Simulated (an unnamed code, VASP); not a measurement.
# PtAu (Au-Pt stack, (111) layers): VASP beside the unnamed code

Wanted: the spread between two codes on one cell, functional and k mesh. The structure shown is the start of the unnamed-code relaxation below; VASP solves that cell, so the two are compared at the walk's first step.

Method: plane waves, with VASP 6.6.1 beside it; PBEsol, in the unnamed code.

## 1. Set-up

The cell holds 2 atoms: 1 Au and 1 Pt. Its edges and angles: a = 2.694 Å, b = 2.694 Å, c = 28.326 Å, α = 90.0°, β = 90.0°, γ = 120.0°. It derives from PtAu. Vacuum lies along c.

## 2. The unnamed code: relaxation, PBEsol

The unnamed code runs on its PAW soft_1 files.

The two programs are compared at the cell with which this relaxation starts, whose forces are those of its first step.

Input file input.yaml:

```yaml
crystal:
  lattice:
    - [2.6956140744, 0.0, 0.0]
    - [-1.3478070372, 2.3344702672, 0.0]
    - [0.0, 0.0, 28.3264248055]
  atoms:
    - { symbol: Au, position: [0.0, 0.0, 0.1903522606] }
    - { symbol: Pt, position: [0.3333333333, 0.6666666667, 0.2778752016] }
  periodic: [true, true, false]
kpoints:
  mp_grid: { grid: [12, 12, 1] }
hamiltonian:
  xc: pbesol
  pseudopotentials: { kind: paw, paw: { folder: soft_1 }, xc_functional: pbe }
scf:
  occupations: { method: gaussian, width: 0.1 }
output:
  forces: true
  stress: true
  eigenvalues: true
  write_density: true
  write_potential: true
  elf: true
  volumetric_format: npy
relax:
  adjacent_minimum: "off"
  f_tol: 0.005
  max_steps: 80
  cell: { stress_2d_tol: 0.02 }
```

Started as:

```console
dft run input.yaml --threads 4 --pin off --max-ram 12288MiB --backend cpu --events-out ev --progress --plain --runs-dir out
```

Numbers of over 12 decimals in the logs are rounded to 6 here.

Output:

```text
Engine: dft, aarch64-unknown-linux-gnu
Pseudopotentials: kind: paw
Pseudopotential: Au, paw, valence charge 19, recommended cutoff 420 eV (normal), soft_1/Au.paw
Pseudopotential: Pt, paw, valence charge 18, recommended cutoff 420 eV (normal), soft_1/Pt.paw
Functional definition: PBEsol
  exchange = pbesol_x
  correlation = pbesol_c
Crystal: 2 atoms, lattice volume = 178.253 Å³
Basis set: ecut = 420 eV, 3533 PW (Γ), exchange–correlation on 40×40×384 points (8 copies of the dense FFT grid, shifted against one another)
Bands: 23, of which v1, the nominal top of the filled ones, is band 19 counted from 1 (18 counted from 0)
Symmetry: 6 space group operations
Space group: P3m1 (ITA 156), of the structure as read, at distance tolerance 5.6e-5 Å
k-points: 19 of 144 (time reversal used)
Non-local potential: Au, projectors of the file, l = 0: 3, l = 1: 2, l = 2: 2, l = 3: 1
Non-local potential: Pt, projectors of the file, l = 0: 3, l = 1: 2, l = 2: 2, l = 3: 1
PAW form: soft (Blöchl's): semilocal exchange-correlation on the pseudo side does not see the compensation charge
PAW frozen core: Au, regenerated for the run's functional, and the local potential with it (the file was generated under x = pbe(κ = 0.804, μ = 0.219515), c = pbe(β = 0.066725))
PAW frozen core: Pt, regenerated for the run's functional, and the local potential with it (the file was generated under x = pbe(κ = 0.804, μ = 0.219515), c = pbe(β = 0.066725))
PAW one-centre angular grid: Au, 590 points (default); XC on 64 Gauss nodes
PAW one-centre angular grid: Pt, 590 points (default); XC on 64 Gauss nodes
Initial density: superposition of atomic densities (neutral atoms: chi_scale 0, normalization atom)
Initial wavefunctions: pseudopotential atomic-orbital guess
Functional: x = pbesol(κ = 0.804, μ = 0.123457), c = pbesol(β = 0.046)
SCF iter   1: F=—  HF=-25393.862809 eV  |F-HF|=—  |Δ(HF+E_count)|=         —  Δρ=3.87e-2  dr2=4.34e0  ethr=3.10e-3  ⟨swp⟩=13.4  Hψ=3586  notcnv=0
preconditioner: auto → LDOS  [metal: Δε(μ)=0.045 eV  Ē_g=8.327 eV  σ=0.100 eV  W_gap=0.25  n_scr=18 (ndim 8)  ℏωp=12.7 eV  f_vac=0.768  D(μ)=1.73/eV (n_scr^D=10)  β→1.0]
SCF iter   2: F=—  HF=-25393.628938 eV  |F-HF|=—  |Δ(HF+E_count)|=   2.34e-1  Δρ=3.23e-2  dr2=2.64e0  ethr=3.10e-3  ⟨swp⟩=4.2  Hψ=1496  notcnv=0  defer=10
SCF iter   3: F=—  HF=-25393.136471 eV  |F-HF|=—  |Δ(HF+E_count)|=   4.92e-1  Δρ=9.05e-3  dr2=5.18e-1  ethr=3.10e-3  ⟨swp⟩=3.4  Hψ=1140  notcnv=0  defer=9
SCF iter   4: F=—  HF=-25393.100669 eV  |F-HF|=—  |Δ(HF+E_count)|=   3.58e-2  Δρ=2.33e-3  dr2=5.64e-2  ethr=1.40e-3  ⟨swp⟩=2.7  Hψ=926  notcnv=0  defer=10
SCF iter   5: F=—  HF=-25393.095736 eV  |F-HF|=—  |Δ(HF+E_count)|=   4.93e-3  Δρ=1.03e-3  dr2=2.27e-3  ethr=1.52e-4  ⟨swp⟩=3.7  Hψ=972  notcnv=0  defer=10
SCF iter   6: F=—  HF=-25393.096398 eV  |F-HF|=—  |Δ(HF+E_count)|=   6.62e-4  Δρ=3.41e-4  dr2=1.67e-4  ethr=6.13e-6  ⟨swp⟩=3.5  Hψ=1036  notcnv=0  defer=10
SCF iter   7: F=—  HF=-25393.096516 eV  |F-HF|=—  |Δ(HF+E_count)|=   1.18e-4  Δρ=9.91e-5  dr2=1.29e-5  ethr=4.51e-7  ⟨swp⟩=3.3  Hψ=950  notcnv=0  defer=10
SCF iter   8: F=—  HF=-25393.096521 eV  |F-HF|=—  |Δ(HF+E_count)|=   4.84e-6  Δρ=2.71e-5  dr2=2.37e-6  ethr=3.48e-8  ⟨swp⟩=3.9  Hψ=1046  notcnv=0  defer=10
SCF iter   9: F=—  HF=-25393.096521 eV  |F-HF|=—  |Δ(HF+E_count)|=   6.25e-7  Δρ=9.10e-6  dr2=2.25e-7  ethr=6.42e-9  ⟨swp⟩=3.2  Hψ=807  notcnv=0  defer=10
iter 10 did not close the SCF: its close was put off until two iterations running show no level that it waits for move by more than its bar (scf_convergence_deferred on its scf_iter line)
SCF iter  10: F=-25393.096522 eV  HF=-25393.096522 eV  |F-HF|=4.02e-8  |Δ(HF+E_count)|=   4.24e-7  Δρ=2.19e-6  dr2=1.02e-8  ethr=2.70e-10  ⟨swp⟩=28.1  Hψ=5382  notcnv=0
SCF iter  11: F=-25393.096522 eV  HF=-25393.096522 eV  |F-HF|=9.39e-9  |Δ(HF+E_count)|=   3.64e-8  Δρ=7.30e-7  dr2=6.41e-10  ethr=2.77e-11  ⟨swp⟩=12.8  Hψ=3877  notcnv=0
SCF 1 converged in 11 iterations: F = -25393.096522 eV  dr2 = 6.41e-10
  greatest PAW one-centre occupation: 1.000 electrons in one spin orbital (limit 2), on the Au atom at site 0 (counted from 0), in its partial waves of l = 0
relax step   1: F+E_penalty+E_count = -25393.09652181 eV  Δ(F+E_penalty+E_count) = +0.000e0 eV  max|allowed force component| = 3.408e-3 eV/Å  Δτ_max = 0.0000 Å  P = -0.114 N/m  Ω = 178.253 Å³  fix = [c, alpha, beta]  reactions: c +0.000 N/m  (11 SCF iters, dr2 threshold 1.00e-7 eV, accepted)
[...]
relax step   4: F+E_penalty+E_count = -25393.09656565 eV  Δ(F+E_penalty+E_count) = +1.002e-6 eV  max|allowed force component| = 1.128e-5 eV/Å  Δτ_max = 0.0001 Å  P = -0.000 N/m  Ω = 178.070 Å³  energy of the carried Pulay correction = +1.540e-5 eV  fix = [c, alpha, beta]  reactions: c -0.000 N/m  (8 SCF iters, accepted)
[...]
relax step   5: F+E_penalty+E_count = -25393.09654697 eV  Δ(F+E_penalty+E_count) = +1.868e-5 eV  max|allowed force component| = 1.082e-5 eV/Å  Δτ_max = 0.0000 Å  P = +0.000 N/m  Ω = 178.070 Å³  fix = [c, alpha, beta]  reactions: c +0.000 N/m  stress off target by 3.08e-4 N/m on what of the cell is left free  SCF on the basis re-selected at this cell (its energy is not comparable with the rows above)  (7 SCF iters)
basis re-selected at this cell: Δ(F+E_penalty+E_count) = +1.868e-5 eV, ΔP = +0.000 N/m vs the last step (what re-selecting the basis moved, of the pressure what is left beyond the Pulay correction that the steps carried, after the strain that the cell walked since its last selection, with what the two solves' SCF thresholds leave and, on support functions, any second-order correction that the steps lacked; it is no m [...]
WARN: The output density's exchange-correlation potential varies sharply where the density is thin. Do not read a vacuum level from v_tot or v_xc, or from such a field of the output density. On a cell that repeats whose density bears no net charge and no dipole along the vacuum's axis use v_es (v_loc + v_h of the components); under efield.dipole_correction with no amplitude use v_es + v_field, which holds any externa [...]
SCF converged after 7 iterations
Free energy (F): -25393.096547 eV
Harris-Foulkes:  -25393.096547 eV  (|F-HF|=1.82e-11)
Internal energy: -25393.085849 eV  (E = F + TS)
E sigma→0 (E₀):  -25393.091198 eV
Entropy (-TS):   -0.010698 eV (-5.349 meV/atom)
Fermi energy:    -5.900577 eV
--- Per-component energies (eV) ---
  E_band       = -1341.805778
  E_kinetic    = 1175.136648
  E_local      = -113071.191576  (includes V_loc(G=0)·N_el)
  E_nonlocal   = 309.036818
  E_hartree    = 55747.296065
  E_xc         = -443.880383
  E_vxc        = -530.235290  (∫ρ·V_xc dr)
  E_paw        = -18936.690456  (= ΣΔE_a)
  E_vpaw       = -719.147095  (= ΣTr[D̂ρ^β])
  E_aug_tail   = 0.002688  (compensation charges beyond the density's cutoff)
  E_ewald      = 49826.607788
  E_core_change = 0.596558  (= ΣΔE_core)
  E_smearing   = -0.010698  (= −TS)
  E_closure    = 0.000000  (closes the sum)
  Σ components = -25393.096547   (vs F -25393.096547, Δ=0.00e0)
--- Forces (eV/Å), atoms counted from 1 ---
  atom   1  Au    -0.00000000     0.00000000     0.00001086
  atom   2  Pt    -0.00000000    -0.00000000    -0.00001078
  max |Σ_I F_I| component: 7.72e-8 eV/Å
--- 2D stress c σ (N/m, compression-positive) ---
        0.000308       0.000000      -0.000000
        0.000000       0.000308      -0.000000
       -0.000000      -0.000000       0.000000
  P = ½ c Tr σ = 0.0003 N/m
--- Band table (eV; the first three rows and the last of 19) ---
  k-point 0: bands = [... 15 lower, -7.7169, -7.7169, -7.6284, -5.8778, -5.8778, -5.2386, -0.4699, 0.0747]
  k-point 1: bands = [... 15 lower, -8.2928, -7.7546, -7.2401, -6.4710, -5.9183, -4.3332, -0.2916, 0.2685]
  k-point 2: bands = [... 15 lower, -8.2248, -7.7219, -7.5290, -6.4221, -6.0280, -3.0191, 0.2354, 0.8477]
  k-point 18: bands = [... 15 lower, -7.9828, -7.3942, -6.4261, -0.7008, -0.0247, 1.2775, 2.3197, 2.7037]
--- Relaxed structure (4 steps of the walk, 3 accepted, 1 SCFs on fresh bases) ---
  F+E_penalty+E_count = -25393.09654697 eV   max|allowed force component| = 1.082e-5 eV/Å   (the final SCF, on the basis selected at the relaxed cell)
  cell:  # Å, volume = 178.0704 Å³
    - [2.694230, -1.024507809598751e-19, 0]
    - [-1.347115, 2.333272, 0]
    - [0, 0, 28.3264248055]
  atoms:
    - { symbol: Au, position: [0, -3.700743415524893e-17, 0.190297] }
    - { symbol: Pt, position: [0.333333, 0.666667, 0.277931] }
```

The job ended after 13 s (4 threads of Arm Neoverse V2, shared host; peak memory 0.49 GiB).

Reading the cycles: dr2 is the Hartree energy of the density residual (eV), the measure of convergence; HF is the Harris–Foulkes estimate of the energy, which meets the free energy F at convergence.

## 3. VASP: single point, PBEsol, start cell

The same cell, functional, mesh and smearing now go to VASP, with its own data sets.

Lines of VASP's logs that name or quote its potential files are left out.

Input file INCAR:

```
ALGO = Normal
DIPOL = 0.5 0.5 0.234
EDIFF = 1E-6
ENCUT = 520
GGA = PS
IDIPOL = 3
ISIF = 2
ISMEAR = 0
LASPH = T
LCHARG = T
LDIPOL = T
LELF = T
LREAL = F
LVACPOTAV = T
LVHAR = T
LWAVE = F
NBANDS = 18
NELM = 100
PREC = Accurate
SIGMA = 0.1
```

Input file POSCAR:

```
PtAu
1.0
    2.6942298825      0.0000000000      0.0000000000
   -1.3471149412      2.3332715219      0.0000000000
    0.0000000000      0.0000000000     28.3264248055
Au Pt
1 1
Direct
    0.0000000000      0.0000000000      0.1902965276
    0.3333333333      0.6666666667      0.2779309346
```

Input file KPOINTS:

```
k-points
0
Gamma
  12 12 1
```

The projector-augmented-wave data sets are Au and Pt (PBE family, release 64).

Started as:

```console
mpirun -np 1 vasp_std > vasp.out
```

Output:

```text
[banner, memory and clock lines left out]
POSCAR found type information on POSCAR AuPt
 POSCAR found :  2 types and       2 ions
|                                                                             |
|                                                                             |
|     You enforced a specific xc type in the INCAR file but a different       |
|     [... a line on the potential file left out ...]
|     I HOPE YOU KNOW WHAT YOU ARE DOING!                                     |
|                                                                             |

 LDA part: xc-table for (Slater+PW92), standard interpolation
 POSCAR, INCAR and KPOINTS ok, starting setup
 FFT: planning ... GRIDC
 FFT: planning ... GRID_SOFT
 FFT: planning ... GRID
 WAVECAR not read
 entering main loop
N       E                     dE             d eps       ncg     rms          rms(c)
DAV:   1     0.134356185647E+03    0.13436E+03   -0.75870E+03   684   0.865E+02
DAV:   2    -0.511514783351E+01   -0.13947E+03   -0.12880E+03   926   0.179E+02
DAV:   3    -0.105099821285E+02   -0.53948E+01   -0.53007E+01   820   0.403E+01
DAV:   4    -0.105790836501E+02   -0.69102E-01   -0.68209E-01   882   0.440E+00
DAV:   5    -0.105802301347E+02   -0.11465E-02   -0.11463E-02   866   0.525E-01    0.138E+01
DAV:   6    -0.101116442715E+02    0.46859E+00   -0.66001E+00   776   0.209E+01    0.108E+01
DAV:   7    -0.105607594243E+02   -0.44912E+00   -0.92545E+00   828   0.230E+01    0.891E+00
DAV:   8    -0.982875905371E+01    0.73200E+00   -0.92073E+00   812   0.223E+01    0.275E+00
DAV:   9    -0.978943953046E+01    0.39320E-01   -0.20060E-01   790   0.364E+00    0.133E+00
DAV:  10    -0.976179905161E+01    0.27640E-01   -0.11531E-01   792   0.273E+00    0.335E-01
DAV:  11    -0.976149802380E+01    0.30103E-03   -0.11437E-02   794   0.800E-01    0.145E-01
DAV:  12    -0.976135702871E+01    0.14100E-03   -0.60554E-04   822   0.238E-01    0.510E-02
DAV:  13    -0.976135812393E+01   -0.10952E-05   -0.13410E-04   814   0.949E-02    0.290E-02
DAV:  14    -0.976136648019E+01   -0.83563E-05   -0.19014E-05   778   0.297E-02    0.125E-02
DAV:  15    -0.976136935513E+01   -0.28749E-05   -0.31626E-06   674   0.120E-02    0.469E-03
DAV:  16    -0.976137193298E+01   -0.25778E-05   -0.14816E-06   620   0.938E-03    0.157E-03
DAV:  17    -0.976137990843E+01   -0.79755E-05   -0.14473E-06   632   0.539E-03    0.280E-03
DAV:  18    -0.976138359943E+01   -0.36910E-05   -0.29055E-07   644   0.264E-03    0.197E-03
DAV:  19    -0.976138592340E+01   -0.23240E-05   -0.16828E-07   610   0.270E-03    0.686E-04
DAV:  20    -0.976138760717E+01   -0.16838E-05   -0.15823E-07   606   0.264E-03    0.674E-04
DAV:  21    -0.976138808789E+01   -0.48072E-06   -0.24886E-08   658   0.106E-03
   1 F= -.97613881E+01 E0= -.97557143E+01  d E =-.113476E-01
```

Hardware: 1 MPI rank of an x86-64 processor (model not recorded), shared host.

From OUTCAR (step 3):

```text
 ion  position               nearest neighbor table
   1  0.000  0.000  0.190-   2 2.93   2 2.93   2 2.93
   2  0.333  0.667  0.278-   1 2.93   1 2.93   1 2.93

----------------------------------------------------------------------------------------

  volume of cell :     178.0704

  direct lattice vectors                    reciprocal lattice vectors
     2.694229883  0.000000000  0.000000000     0.371163577  0.214291391  0.000000000
    -1.347114941  2.333271522  0.000000000     0.000000000  0.428582782  0.000000000
     0.000000000  0.000000000 28.326424806     0.000000000  0.000000000  0.035302726

 Following reciprocal coordinates:
            Coordinates               Weight
  0.000000  0.000000  0.000000      1.000000
  0.083333  0.000000  0.000000      6.000000
  0.166667  0.000000  0.000000      6.000000
  0.250000  0.000000  0.000000      6.000000
  0.333333  0.000000  0.000000      6.000000
  0.416667  0.000000  0.000000      6.000000
  0.500000  0.000000  0.000000      3.000000
  0.083333  0.083333  0.000000      6.000000
  0.166667  0.083333  0.000000     12.000000
  0.250000  0.083333  0.000000     12.000000
  0.333333  0.083333  0.000000     12.000000
  0.416667  0.083333  0.000000     12.000000
  0.166667  0.166667  0.000000      6.000000
  0.250000  0.166667  0.000000     12.000000
  0.333333  0.166667  0.000000     12.000000
  0.416667  0.166667  0.000000      6.000000
  0.250000  0.250000  0.000000      6.000000
  0.333333  0.250000  0.000000     12.000000
  0.333333  0.333333  0.000000      2.000000
   k-points           NKPTS =     19   k-points in BZ     NKDIM =     19   number of bands    NBANDS=     18
   number of dos      NEDOS =    301   number of ions     NIONS =      2
   total plane-waves  NPLWV =  86400
   dimension x,y,z NGX =    20 NGY =   20 NGZ =  216
   dimension x,y,z NGXF=    40 NGYF=   40 NGZF=  432
   ions per type =               1   1
   NGX,Y,Z   is equivalent  to a cutoff of  12.34, 12.34, 12.68 a.u.
   NGXF,Y,Z  is equivalent  to a cutoff of  24.68, 24.68, 25.35 a.u.
 SYSTEM =  unknown system
[...]
18       4.6624      0.00000

 k-point     9 :       0.1667    0.0833    0.0000
  band No.  band energies     occupation
      1     -10.2582      2.00000
      2      -9.0140      2.00000
      3      -7.9268      2.00000
      4      -7.2587      2.00000
      5      -6.8873      2.00000
      6      -6.3058      2.00000
      7      -5.9485      2.00000
      8      -5.5060      2.00000
      9      -4.8975      2.00000
     10      -4.3923      2.00000
     11      -3.4596      2.00000
     12      -3.2467      1.95849
     13       0.7297      0.00000
     14       3.5529      0.00000
     15       4.0588      0.00000
     16       4.4280      0.00000
     17       4.5606      0.00000
     18       5.4570      0.00000

 k-point    10 :       0.2500    0.0833    0.0000
  band No.  band energies     occupation
      1      -9.6113      2.00000
      2      -8.7991      2.00000
      3      -7.8362      2.00000
      4      -7.2100      2.00000
      5      -6.9283      2.00000
      6      -5.9885      2.00000
      7      -5.6263      2.00000
      8      -5.0717      2.00000
      9      -4.9035      2.00000
     10      -3.5944      2.00000
     11      -3.3698      1.99984
     12      -2.6190      0.00000
     13       2.1744      0.00000
     14       4.5744      0.00000
     15       5.1975      0.00000
     16       5.5935      0.00000
     17       5.6713      0.00000
     18       6.6152      0.00000

 k-point    11 :       0.3333    0.0833    0.0000
  band No.  band energies     occupation
      1      -9.6480      2.00000
      2      -8.8882      2.00000
      3      -8.1987      2.00000
      4      -7.1340      2.00000
      5      -5.9746      2.00000
      6      -5.8585      2.00000
      7      -5.2227      2.00000
      8      -4.3997      2.00000
      9      -3.9755      2.00000
     10      -3.7072      2.00000
     11      -2.4233      0.00000
     12      -1.2397      0.00000
     13       3.6310      0.00000
     14       5.4274      0.00000
     15       6.0135      0.00000
     16       6.7013      0.00000
     17       7.0813      0.00000
     18       7.1668      0.00000

------------------------ aborting loop because EDIFF is reached ----------------------------------------

 vacuum level on the upper side and lower side of the slab       (xc-potential included)        -0.064        -0.256

  FORCE on cell =-STRESS in cart. coord.  units (eV):
  Direction    XX          YY          ZZ          XY          YZ          ZX
  --------------------------------------------------------------------------------------
  augment   117.16470   117.16469   124.70234    -0.00001     0.00000    -0.00000
  -------------------------------------------------------------------------------------
  Total       -0.0469395     -0.0469395     -0.0725352     -0.0000000     -0.0000000     -0.0000000
  in kB       -0.4223350     -0.4223350     -0.6526306     -0.0000000     -0.0000000     -0.0000000
  external PRESSURE =      -0.4991002 kB  Pullay stress =       0.0000000 kB

 VOLUME and BASIS-vectors are now :
 -----------------------------------------------------------------------------
  energy-cutoff  :      520.00
  volume of cell :      178.07
      direct lattice vectors                 reciprocal lattice vectors
     2.694229883  0.000000000  0.000000000     0.371163577  0.214291391  0.000000000
    -1.347114941  2.333271522  0.000000000     0.000000000  0.428582782  0.000000000
     0.000000000  0.000000000 28.326424806     0.000000000  0.000000000  0.035302726

 POSITION                                       TOTAL-FORCE (eV/Angst)
 -----------------------------------------------------------------------------------
      0.00000      0.00000      5.39042         0.000000      0.000000      0.018726
     -0.00000      1.55551      7.87279        -0.000000      0.000000     -0.018726
 -----------------------------------------------------------------------------------
    total drift:                                0.000000     -0.000000      0.000220

  FREE ENERGIE OF THE ION-ELECTRON SYSTEM (eV)
  ---------------------------------------------------
  free  energy   TOTEN  =        -9.7613880879 eV

  energy  without entropy=       -9.7500405263  energy(sigma->0) =       -9.75571431

 vacuum level on the upper side and lower side of the slab         3.002         2.601

[... 8 further parts left out ...]
```

The run ends at a pressure of -0.05 GPa, with forces up to 0.019 eV/Å.

## 4. Side by side

Known differences besides the potentials themselves: the unnamed code cuts the interaction across the vacuum, VASP repeats the sheet with a dipole correction (LDIPOL); the data sets hold 37 valence electrons in the unnamed code (on its PAW soft_1 files) and 21 in VASP; the cutoff is 420 eV in the unnamed code and 520 eV in VASP; the unnamed code makes its cores anew for this functional, VASP keeps those of its PBE data sets. Total energies have different zeros and are not compared.

The largest component of a force difference here is 22 meV/Å. Where the cell holds vacuum, a pressure given here is an average over it and none of the material.

## 5. What came out

```json
{
 "r.m.s. force difference (single point, PBEsol, start cell)": "13 meV/Å"
}
```

**Reading.** The r.m.s. force difference is 13 meV/Å (single point, PBEsol, start cell), beyond the 12 meV/Å picked in this series as the mark of a large difference. The data sets hold unlike numbers of valence electrons (37 in the unnamed code and 21 in VASP), so part of the differences may come from the potentials. What causes the difference of the single point, PBEsol, start cell pair stays open here. 1 further pair of this series is not shown here. Such differences can come from data sets, numerical settings and the points named under the comparisons, not from the functional's error against experiment.

[Lines on the potential files, build, host, timing and source positions are cut from VASP's logs without a mark.]

[Logs are printed without paths, hosts, clocks, repeated set-up lines and the standing remarks that a program may print on its own settings, such as how far it seeks lower states.]

[Hosts, paths, dates, database ids (printed as entryN), source tags and the programs' standing remarks are cut or masked in the printed files.]

[VASP runs that did not converge can be left out without a line of their own.]
